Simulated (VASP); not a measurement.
# Ga2PN (R3m) in VASP: notebook, part 2 of 2

VASP 6.6.1.

## Step 5: Relaxation of cell and atoms, PBE

The input, INCAR:

```
SYSTEM = Ga2PN
ALGO = Normal
EDIFF = 1E-7
EDIFFG = -0.005
ENCUT = 520
GGA = PE
IBRION = 2
ISIF = 3
ISMEAR = 0
KPAR = 4
LASPH = .True.
LCHARG = .False.
LREAL = .False.
LWAVE = .False.
NELM = 120
NSW = 60
POTIM = 0.3
PREC = Accurate
SIGMA = 0.1
```

The input, KPOINTS:

```
k-points
0
Gamma
  12 12 6
  0 0 0
```

The input, POSCAR:

```
Ga2PN                                   
1.0
    3.5550871127     -0.0000000000      0.0000000000
   -1.7775435564      3.0787957561      0.0000000000
    0.0000000000      0.0000000000      5.8984530471
  Ga              P               N             
     2     1     1
Direct
     0.0000000000000000    0.0000000000000000    0.5175192548882808
     0.6666666699999979    0.3333333300000021    0.9470018376545657
     0.0000000000000000    0.0000000000000000    0.1138997862489045
     0.6666666699999979    0.3333333300000021    0.6116177312082581
```

Potentials or basis: VASP PAW PBE potentials, release 64 (Ga_d, P, N).

On the command line:

```bash
> cat potpaw_PBE.64/Ga_d/POTCAR potpaw_PBE.64/P/POTCAR potpaw_PBE.64/N/POTCAR > POTCAR
> mpirun -np 4 vasp_std > vasp.out
```

OUTCAR:

```text
SYSTEM = Ga2PN
   EDIFF = 1E-7
   EDIFFG = -0.005
   ENCUT = 520
   GGA = PE
   IBRION = 2
   ISIF = 3
   ISMEAR = 0
   LASPH = .True.
   LREAL = .False.
   NELM = 120
   NSW = 60
   POTIM = 0.3
   PREC = Accurate

 ion  position               nearest neighbor table
   1  0.000  0.000  0.518-   4 2.13   4 2.13   4 2.13   3 2.38
   2  0.667  0.333  0.947-   4 1.98   3 2.28   3 2.28   3 2.28
   3  0.000  0.000  0.114-   2 2.28   2 2.28   2 2.28   1 2.38
   4  0.667  0.333  0.612-   2 1.98   1 2.13   1 2.13   1 2.13

  LATTYP: Found a hexagonal cell.
 ALAT       =     3.5550871127
 C/A-ratio  =     1.6591585129

  Lattice vectors:

 A1 = (   3.5550871127,   0.0000000000,   0.0000000000)
 A2 = (  -1.7775435564,   3.0787957561,   0.0000000000)
 A3 = (   0.0000000000,   0.0000000000,   5.8984530471)

Analysis of symmetry for initial positions (statically):
=====================================================================
 Subroutine PRICEL returns:
 Original cell was already a primitive cell.

 Routine SETGRP: Setting up the symmetry group for a
 hexagonal supercell.

 Subroutine GETGRP returns: Found  6 space group operations
 (whereof  6 operations were pure point group operations)
 out of a pool of 24 trial point group operations.

The static configuration has the point symmetry C_3v.

Analysis of symmetry for dynamics (positions and initial velocities):
=====================================================================
 Subroutine PRICEL returns:
 Original cell was already a primitive cell.

 Routine SETGRP: Setting up the symmetry group for a
 hexagonal supercell.

 Subroutine GETGRP returns: Found  6 space group operations
 (whereof  6 operations were pure point group operations)
 out of a pool of 24 trial point group operations.

The dynamic configuration has the point symmetry C_3v.

 Subroutine INISYM returns: Found  6 space group operations
 (whereof  6 operations are pure point group operations),
 and found     1 'primitive' translations

----------------------------------------------------------------------------------------

                                     Primitive cell

  volume of cell :      64.5609

  direct lattice vectors                    reciprocal lattice vectors
     3.555087113  0.000000000  0.000000000     0.281287059  0.162401159  0.000000000
    -1.777543556  3.078795756  0.000000000     0.000000000  0.324802319  0.000000000
     0.000000000  0.000000000  5.898453047     0.000000000  0.000000000  0.169535977

  length of vectors
     3.555087113  3.555087116  5.898453047     0.324802319  0.324802319  0.169535977

  position of ions in fractional coordinates (direct lattice)
     0.000000000  0.000000000  0.517519255
     0.666666670  0.333333330  0.947001838
     0.000000000  0.000000000  0.113899786
     0.666666670  0.333333330  0.611617731

  ion indices of the primitive-cell ions
[... 106 lines left out ...]
   LEPSILON=     F    determine dielectric tensor
   LRPA    =     F    only Hartree local field effects (RPA)
 conjugate gradient relaxation of ions
 non-spin polarized calculation
 Gauss-broadening in eV      SIGMA  =   0.10
  energy-cutoff  :      520.00
  volume of cell :       64.56
 maximum number of plane-waves:      1786
 NGX is ok and might be reduce to    28
   NGX = 13   NGY = 13   NGZ = 21

--------------------------------------- Ionic step        1  -------------------------------------------

 number of electron      35.9999991 magnetization

 Free energy of the ion-electron system (eV)
  ---------------------------------------------------
  ext. energy  EPLUGINS =         0.00000000
  ---------------------------------------------------
  free energy    TOTEN  =       -20.23570471 eV

  energy without entropy =      -20.23323285  energy(sigma->0) =      -20.23446878

------------------------ aborting loop because EDIFF is reached ----------------------------------------

  FORCE on cell =-STRESS in cart. coord.  units (eV):
  Direction    XX          YY          ZZ          XY          YZ          ZX
  --------------------------------------------------------------------------------------
  -------------------------------------------------------------------------------------
  Total       -0.0161841     -0.0161841      0.0042936      0.0000000     -0.0000000      0.0000000
  in kB       -0.4016338     -0.4016338      0.1065521      0.0000000     -0.0000000      0.0000000
  external PRESSURE =      -0.2322385 kB  Pullay stress =       0.0000000 kB

 VOLUME and BASIS-vectors are now :
 -----------------------------------------------------------------------------
  energy-cutoff  :      520.00
  volume of cell :       64.56
      direct lattice vectors                 reciprocal lattice vectors
     3.555087113  0.000000000  0.000000000     0.281287059  0.162401159  0.000000000
    -1.777543556  3.078795756  0.000000000     0.000000000  0.324802319  0.000000000
     0.000000000  0.000000000  5.898453047     0.000000000  0.000000000  0.169535977

 POSITION                                       TOTAL-FORCE (eV/Angst)
 -----------------------------------------------------------------------------------
      0.00000      0.00000      3.05256         0.000000     -0.000000     -0.005333
      1.77754      1.02627      5.58585         0.000000     -0.000000      0.003426
      0.00000      0.00000      0.67183         0.000000     -0.000000     -0.004459
      1.77754      1.02627      3.60760        -0.000000      0.000000      0.006367
 -----------------------------------------------------------------------------------
    total drift:                               -0.000018      0.000011     -0.000746

  FREE ENERGIE OF THE ION-ELECTRON SYSTEM (eV)
  ---------------------------------------------------
  free  energy   TOTEN  =       -20.2357047053 eV

  energy  without entropy=      -20.2332328506  energy(sigma->0) =      -20.23446878

--------------------------------------- Ionic step        2  -------------------------------------------

 number of electron      35.9999991 magnetization

 Free energy of the ion-electron system (eV)
  ---------------------------------------------------
  ext. energy  EPLUGINS =         0.00000000
  ---------------------------------------------------
  free energy    TOTEN  =       -20.23570900 eV

  energy without entropy =      -20.23324051  energy(sigma->0) =      -20.23447475

 E-fermi :   5.5511     XC(G=0): -10.4569

 val. band max:        5.5494398754   @ k =   0.0000   0.0000   0.5000
 cond. band min:       5.5530298516   @ k =   0.0833   0.0000   0.1667
 fundamental gap:      0.0035899762
 Fermi energy:         5.5511431955

 k-point     1 :       0.0000    0.0000    0.0000
  band No.  band energies     occupation
      1     -10.5158      2.00000
      2      -9.7367      2.00000
      3      -9.7366      2.00000
      4      -9.6681      2.00000
      5      -9.6580      2.00000
      6      -9.6580      2.00000
[... 589 lines left out ...]
     21      10.5100      0.00000
     22      11.1656      0.00000

 [... further k-points ...]
[... 5 lines left out ...]
  --------------------------------------------------------------------------------------
  -------------------------------------------------------------------------------------
  Total        0.0057268      0.0057268      0.0148664     -0.0000000      0.0000000     -0.0000000
  in kB        0.1421481      0.1421481      0.3690070     -0.0000000      0.0000000     -0.0000000
  external PRESSURE =       0.2177678 kB  Pullay stress =       0.0000000 kB

 VOLUME and BASIS-vectors are now :
 -----------------------------------------------------------------------------
  energy-cutoff  :      520.00
  volume of cell :       64.55
      direct lattice vectors                 reciprocal lattice vectors
     3.554670760  0.000000000  0.000000000     0.281320006  0.162420181  0.000000000
    -1.777335380  3.078435184 -0.000000000    -0.000000000  0.324840362  0.000000000
     0.000000000 -0.000000000  5.898636313    -0.000000000  0.000000000  0.169530710

 POSITION                                       TOTAL-FORCE (eV/Angst)
 -----------------------------------------------------------------------------------
      1.77734      3.07844      3.05250        -0.000000      0.000000     -0.004203
      1.77734      1.02615      5.58612         0.000000     -0.000000      0.000165
     -1.77734      3.07844      0.67172         0.000000     -0.000000     -0.000052
      1.77734      1.02615      3.60789         0.000000     -0.000000      0.004090
 -----------------------------------------------------------------------------------
    total drift:                               -0.000018      0.000010     -0.000650

  FREE ENERGIE OF THE ION-ELECTRON SYSTEM (eV)
  ---------------------------------------------------
  free  energy   TOTEN  =       -20.2357090000 eV

  energy  without entropy=      -20.2332405052  energy(sigma->0) =      -20.23447475

 reached required accuracy - stopping structural energy minimisation
```

It took 60 s on 4 MPI ranks of AMD EPYC 9R14 (Zen 4), shared host; peak memory 0.27 GiB.

What came out:

| Property | Result |
| --- | --- |
| Free energy | -20.2357 eV |
| Relaxed volume | 16.14 Å³/atom |
| Relaxed cell | a = 3.555 Å, b = 3.555 Å, c = 5.899 Å, α = 90.00°, β = 90.00°, γ = 120.00° |
| Space group after relaxing (to 0.05 Å) | P3m1 (No. 156) |
| Energy gained by relaxing | 0.0 meV/atom |
| Ionic steps | 2 |
| Pressure after relaxing | 0.0 GPa |
| Largest force after relaxing | 0.004 eV/Å |
| Band gap on the k mesh | none (metal or under the smearing width) |

Forces on the atoms (eV/Å):
```
Ga   0.000  0.000 -0.004
Ga   0.000  0.000  0.000
P    0.000  0.000  0.000
N    0.000  0.000  0.004
```

Final structure:
```xyz
4
Lattice="3.5547 0.0000 0.0000 -1.7773 3.0784 0.0000 0.0000 0.0000 5.8986" Properties=species:S:1:pos:R:3 pbc="T T T"
Ga    1.7773    3.0784    3.0525
Ga    1.7773    1.0261    5.5861
P    -1.7773    3.0784    0.6717
N     1.7773    1.0261    3.6079
```

## Step 6: Single point, r2SCAN

The input, INCAR:

```
SYSTEM = Ga2PN
PREC = Accurate ; ENCUT = 520
EDIFF = 1E-6 ; ISMEAR = 0
SIGMA = 0.1 ; LREAL = .FALSE.
LASPH = .TRUE. ; NELM = 150
ALGO = Normal ; ISIF = 2
LWAVE = .FALSE. ; LCHARG = .FALSE.
METAGGA = R2SCAN ; LMIXTAU = .TRUE.
KPAR = 4
```

The input, KPOINTS:

```
regular mesh
0
G
  12 12 6
  0 0 0
```

The input, POSCAR:

```
Ga2PN                                   
1.0
    3.5546707598      0.0000000000      0.0000000000
   -1.7773353799      3.0784351839     -0.0000000000
    0.0000000000     -0.0000000000      5.8986363129
  Ga              P               N             
     2     1     1
Direct
     1.0000000000000000    1.0000000000000000    0.5174930823103455
     0.6666666699999979    0.3333333300000021    0.9470186480006624
     0.0000000000000000    1.0000000000000000    0.1138779051682244
     0.6666666699999979    0.3333333300000021    0.6116489745207768
```

Potentials or basis: VASP PAW PBE potentials, release 64 (Ga_d, P, N).

On the command line:

```bash
> cat potpaw_PBE.64/Ga_d/POTCAR potpaw_PBE.64/P/POTCAR potpaw_PBE.64/N/POTCAR > POTCAR
> mpirun -np 4 vasp_std > vasp.out
```

It took 2.9 min on 4 MPI ranks of AMD EPYC 9R14 (Zen 4), shared host; peak memory 0.27 GiB.

Results (log left out):

```
Free energy            : -42.1694 eV
Pressure               : -3.6 GPa
Largest force          : 0.128 eV/Å
Band gap on the k mesh : none (metal or under the smearing width)
```

Forces on the atoms (eV/Å):
```
Ga   0.000  0.000 -0.048
Ga   0.000  0.000  0.096
P    0.000  0.000 -0.128
N    0.000  0.000  0.081
```

Stress tensor (GPa, compression positive):
```
-3.45  0.00  0.00
 0.00 -3.45  0.00
 0.00  0.00 -3.89
```

Levels at points of the mesh, in eV from the Fermi level:
| k point | band 15 | band 16 | band 17 | band 18 | band 19 | band 20 | band 21 | band 22 |
| --- | --- | --- | --- | --- | --- | --- | --- | --- |
| (0.00, 0.00, 0.00) | -2.79 | -1.53 | -0.99 | 0.09 | 0.09 | 4.15 | 5.21 | 5.21 |
| (0.50, 0.00, 0.00) | -5.20 | -3.97 | -3.39 | -1.51 | 1.72 | 3.07 | 3.56 | 5.90 |
| (0.00, 0.00, 0.50) | -2.72 | -2.71 | -0.05 | -0.05 | 0.92 | 3.66 | 5.01 | 5.50 |
| (0.50, 0.00, 0.50) | -3.77 | -3.50 | -2.75 | -1.91 | 1.30 | 2.60 | 3.51 | 4.22 |

Caveat: the PAW data sets were made with another functional, which shifts forces and pressure a little.

## Step 7: The runs side by side

```csv
task,level,cell,k mesh,gap on the mesh (eV),pressure (GPa),relaxed volume (Å³/atom),largest force (eV/Å)
relaxation of cell and atoms,PBE,relaxed,12 × 12 × 12,none,0.0,16.16,-
single point,r2SCAN,"R3m, 16.16 Å³/atom",12 × 12 × 12,none,-3.7,-,0.11
relaxation of cell and atoms,PBE,relaxed,12 × 12 × 6,none,0.0,16.14,-
single point,r2SCAN,"P3m1, 16.14 Å³/atom",12 × 12 × 6,none,-3.6,-,0.13
```

Alike in all rows: potentials or basis VASP PAW PBE potentials, release 64 (Ga_d, P, N); no spin polarisation; cutoff (eV) 520; smearing gaussian 0.1 eV.

Caveats: the PAW data sets were made with another functional, which shifts forces and pressure a little (some runs).

Absolute energies hang on the potentials; compare differences alone.
